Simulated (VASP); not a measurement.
All values below come from PBE GGA, VASP's PBE PAW potentials (set 64) (plane waves; VASP).

The input files of a VASP run:

### KPOINTS
```
Automatic mesh
0
Gamma
9 9 6
0 0 0
```

**INCAR**
```
ALGO=Normal
EDIFF=1E-6
EDIFFG=-0.02
ENCUT=500
GGA=PE
IBRION=2
ISIF=3
ISMEAR=1
LASPH=.TRUE.
LCHARG=.FALSE.
LMAXMIX=6
LREAL=.FALSE.
LWAVE=.FALSE.
NELM=100
NSW=40
PREC=Accurate
PSTRESS=100
SIGMA=0.1
SYSTEM=PtTe2
```

POSCAR:
```
PtTe2
1
    1.9972267078    -3.4592973984     0.0000000000
    1.9972267078     3.4592973984     0.0000000000
   -0.0000000000    -0.0000000000     4.9134937155
Te Pt
2 1
Direct
  0.3333330000   0.6666670000   0.2744781323
  0.6666670000   0.3333330000   0.7255218677
  0.0000000000   0.0000000000   0.0000000000
```

POTCAR, in this order: Te Pt (PBE.64 set). Program: vasp_std.

Output

File OUTCAR:
```
 ion  position               nearest neighbor table
   1  0.333  0.667  0.274-   3 2.67   3 2.67   3 2.67   2 3.20   2 3.20   2 3.20   2 3.55   2 3.55
                             2 3.55
   2  0.667  0.333  0.726-   3 2.67   3 2.67   3 2.67   1 3.20   1 3.20   1 3.20   1 3.55   1 3.55
                             1 3.55
   3  0.000  0.000  0.000-   1 2.67   2 2.67   2 2.67   1 2.67   2 2.67   1 2.67
  LATTYP: Found a hexagonal cell.
 ALAT       =     3.9944527802
 C/A-ratio  =     1.2300793090
 Subroutine PRICEL returns:
 Original cell was already a primitive cell.
 Subroutine GETGRP returns: Found 12 space group operations
The static configuration has the point symmetry D_3d.
The dynamic configuration has the point symmetry D_3d.
 Subroutine INISYM returns: Found 12 space group operations
 Subroutine IBZKPT returns following result:
 Found     62 irreducible k-points:

 Following reciprocal coordinates:
            Coordinates               Weight
  0.000000  0.000000  0.000000      1.000000
  0.111111  0.000000  0.000000      6.000000
  0.222222 -0.000000  0.000000      6.000000
  0.333333  0.000000  0.000000      6.000000
  0.444444 -0.000000  0.000000      6.000000
...
```

OSZICAR:
```
       N       E                     dE             d eps       ncg     rms          rms(c)
DAV:   1     0.108113082221E+03    0.10811E+03   -0.94368E+03  1884   0.122E+03
DAV:   2    -0.939031106425E+01   -0.11750E+03   -0.11500E+03  2394   0.216E+02
DAV:   3    -0.136311541079E+02   -0.42408E+01   -0.42097E+01  2280   0.438E+01
DAV:   4    -0.136821778203E+02   -0.51024E-01   -0.50979E-01  2364   0.529E+00
DAV:   5    -0.136830971200E+02   -0.91930E-03   -0.91930E-03  2280   0.620E-01    0.147E+01
DAV:   6    -0.134429515557E+02    0.24015E+00   -0.21019E+00  1930   0.135E+01    0.976E+00
DAV:   7    -0.133579191111E+02    0.85032E-01   -0.58106E-01  1916   0.778E+00    0.403E+00
DAV:   8    -0.133305164533E+02    0.27403E-01   -0.75275E-02  1965   0.263E+00    0.916E-01
DAV:   9    -0.133295125670E+02    0.10039E-02   -0.87961E-03  2189   0.819E-01    0.366E-01
DAV:  10    -0.133295760986E+02   -0.63532E-04   -0.10723E-03  2175   0.258E-01    0.771E-02
DAV:  11    -0.133295633295E+02    0.12769E-04   -0.14698E-04  2196   0.111E-01    0.338E-02
DAV:  12    -0.133295647953E+02   -0.14658E-05   -0.13607E-05  2091   0.312E-02    0.328E-02
DAV:  13    -0.133295645147E+02    0.28067E-06   -0.25955E-06  1871   0.121E-02
   1 F= -.90919145E+01 E0= -.90914825E+01  d E =-.909191E+01
       N       E                     dE             d eps       ncg     rms          rms(c)
DAV:   1    -0.133383396024E+02   -0.87748E-02   -0.18283E-02  2014   0.111E+00    0.170E-01
DAV:   2    -0.133378939256E+02    0.44568E-03   -0.23764E-03  2000   0.482E-01    0.838E-02
DAV:   3    -0.133377872883E+02    0.10664E-03   -0.29260E-04  2091   0.171E-01    0.515E-02
DAV:   4    -0.133377631740E+02    0.24114E-04   -0.58175E-05  2112   0.476E-02    0.192E-02
DAV:   5    -0.133377580923E+02    0.50817E-05   -0.12116E-05  2112   0.272E-02    0.168E-02
DAV:   6    -0.133377577936E+02    0.29871E-06   -0.21169E-06  1155   0.123E-02
   2 F= -.90919707E+01 E0= -.90915267E+01  d E =-.561829E-04
       N       E                     dE             d eps       ncg     rms          rms(c)
DAV:   1    -0.133350152026E+02    0.27429E-02   -0.22390E-03  2014   0.389E-01    0.586E-02
DAV:   2    -0.133349624922E+02    0.52710E-04   -0.28475E-04  1965   0.167E-01    0.280E-02
DAV:   3    -0.133349502017E+02    0.12290E-04   -0.34596E-05  2098   0.590E-02    0.189E-02
DAV:   4    -0.133349481042E+02    0.20975E-05   -0.70703E-06  2084   0.166E-02    0.665E-03
DAV:   5    -0.133349480120E+02    0.92209E-07   -0.13547E-06   979   0.956E-03
   3 F= -.90919856E+01 E0= -.90915446E+01  d E =-.711156E-04
       N       E                     dE             d eps       ncg     rms          rms(c)
DAV:   1    -0.133330888519E+02    0.18593E-02   -0.70408E-03  1881   0.625E-01    0.719E-02
DAV:   2    -0.133329621259E+02    0.12673E-03   -0.72594E-04  2098   0.258E-01    0.602E-02
DAV:   3    -0.133329342551E+02    0.27871E-04   -0.92161E-05  1958   0.950E-02    0.193E-02
DAV:   4    -0.133329277188E+02    0.65363E-05   -0.25082E-05  2238   0.334E-02    0.120E-02
DAV:   5    -0.133329274268E+02    0.29201E-06   -0.24215E-06  1352   0.137E-02
   4 F= -.90920738E+01 E0= -.90916121E+01  d E =-.881327E-04
```

OUTCAR:
```
------------------------ aborting loop because EDIFF is reached ----------------------------------------
  FORCE on cell =-STRESS in cart. coord.  units (eV):
  Direction    XX          YY          ZZ          XY          YZ          ZX
  --------------------------------------------------------------------------------------
  Total        4.2362817      4.2362795      4.2051883      0.0000000      0.0000000      0.0000000
  in kB       99.8921930     99.8921404     99.1590044      0.0000000      0.0000000      0.0000000
  external PRESSURE =      -0.3522207 kB  Pullay stress =     100.0000000 kB
  volume of cell :       67.95
      direct lattice vectors                 reciprocal lattice vectors
     1.999488697 -3.463215100  0.000000000     0.250063929 -0.144374515 -0.000000000
     1.999488697  3.463215100  0.000000000     0.250063929  0.144374515  0.000000000
     0.000000000 -0.000000000  4.906089346    -0.000000000  0.000000000  0.203828330
  FREE ENERGIE OF THE ION-ELECTRON SYSTEM (eV)
  ---------------------------------------------------
  free  energy   TOTEN  =       -13.3329274268 eV

  energy  without entropy=      -13.3315423969  energy(sigma->0) =      -13.33246575
  enthalpy is  TOTEN    =        -9.0920737705 eV   P V=        4.2408536563

 reached required accuracy - stopping structural energy minimisation
```
(Selected blocks of OUTCAR.)

CONTCAR:
```
PtTe2
   1.00000000000000
     1.9994886970027659   -3.4632150997390339    0.0000000000000000
     1.9994886970027659    3.4632150997390339    0.0000000000000000
     0.0000000000000000   -0.0000000000000000    4.9060893461608064
  Te              Pt
     2     1
Direct
     0.3333330000000032    0.6666669999999968    0.2741870892566903
     0.6666669999999968    0.3333330000000032    0.7258129107433098
     0.0000000000000000    1.0000000000000000    0.0000000000000000
```

### OUTCAR
```
 val. band max:        9.7965851935   @ k =   0.4444   0.1111   0.0000

 cond. band min:       9.8138773934   @ k =   0.1111   0.0000   0.0000


 Fermi energy:         9.7990942572

 k-point     1 :       0.0000    0.0000    0.0000
  band No.  band energies     occupation
      1      -4.8016      2.00000
      2      -0.5859      2.00000
      3       2.6692      2.00000
      4       3.8591      2.00000
      5       3.8591      2.00000
      6       5.9280      2.00000
      7       5.9280      2.00000
      8       7.0433      2.00000
      9       9.3084      2.00000
     10       9.3084      2.00000
     11      10.4128     -0.00000
     12      10.4128     -0.00000
     13      11.4588     -0.00000
     14      12.3636      0.00000
     15      14.3438      0.00000

 k-point     2 :       0.1111    0.0000    0.0000
  band No.  band energies     occupation
      1      -4.6610      2.00000
      2      -0.7078      2.00000
      3       2.8329      2.00000
      4       3.9349      2.00000
      5       4.0135      2.00000
      6       5.8088      2.00000
      7       5.8635      2.00000
      8       6.8519      2.00000
      9       8.3226      2.00000
     10       8.7331      2.00000
     11       9.8139      0.75280
     12      10.9793     -0.00000
     13      12.1063      0.00000
     14      12.9462      0.00000
     15      14.7602      0.00000

 k-point     3 :       0.2222   -0.0000    0.0000
  band No.  band energies     occupation
      1      -4.2536      2.00000
      2      -1.0242      2.00000
      3       3.2978      2.00000
      4       4.1440      2.00000
      5       4.3225      2.00000
      6       5.2637      2.00000
      7       5.7247      2.00000
      8       6.3242      2.00000
      9       7.4834      2.00000
     10       7.8719      2.00000
     11       8.8633      2.00000
     12      11.7856     -0.00000
     13      11.8123      0.00000
     14      13.7623      0.00000
     15      14.9212      0.00000
...
```

Unless said otherwise, spin-orbit coupling is left out, though it shifts the bands of the heavy elements here.

The compound is PtTe2 in the 1T layered structure. This run relaxes it under an external pressure of 10 GPa. Symmetry was kept, so distortions that lower it aren't found.
